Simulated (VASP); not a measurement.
## LuSb (distorted zincblende): one PBE single-point calculation in two programs

```cif
data_structure
_symmetry_space_group_name_H-M 'P 1'
_symmetry_Int_Tables_number 1
_cell_length_a 4.8492
_cell_length_b 4.7655
_cell_length_c 4.8899
_cell_angle_alpha 60.917
_cell_angle_beta 59.000
_cell_angle_gamma 60.571
_cell_volume 80.15
loop_
_atom_site_label
_atom_site_type_symbol
_atom_site_fract_x
_atom_site_fract_y
_atom_site_fract_z
_atom_site_occupancy
Lu1 Lu 0.04310 0.95560 0.99390 1
Sb1 Sb 0.24290 0.28340 0.25680 1
```

Datasets and cutoffs are each program's own. VASP's cell holds 14 valence electrons and the unnamed code's 40. The unnamed code's stress includes a Pulay correction; VASP's doesn't.

Cutoffs: 520 eV in VASP, 420 eV in the unnamed code. k meshes: 6×6×6 and 6×6×6.

```
                                              VASP    unnamed
gap between bands v and c on the k mesh    1.30 eV    1.30 eV
         least direct gap on the k mesh    1.37 eV    1.38 eV
                               pressure    1.5 GPa    1.5 GPa
                          largest force  2.56 eV/Å  2.58 eV/Å
```

Forces (eV/Å), VASP:

| atom | Fx | Fy | Fz |
| --- | --- | --- | --- |
| Lu | 1.739 | -1.377 | 1.271 |
| Sb | -1.739 | 1.377 | -1.271 |

unnamed code:

```csv
atom,Fx,Fy,Fz
Lu,1.753,-1.389,1.283
Sb,-1.753,1.389,-1.283
```

The PBE single point behind this (2 atoms in its input) took 1.8 min of wall time on one MPI rank of Intel Xeon Platinum 8488C. The command was `mpirun -np 1 vasp_std`. The host was shared with other jobs.
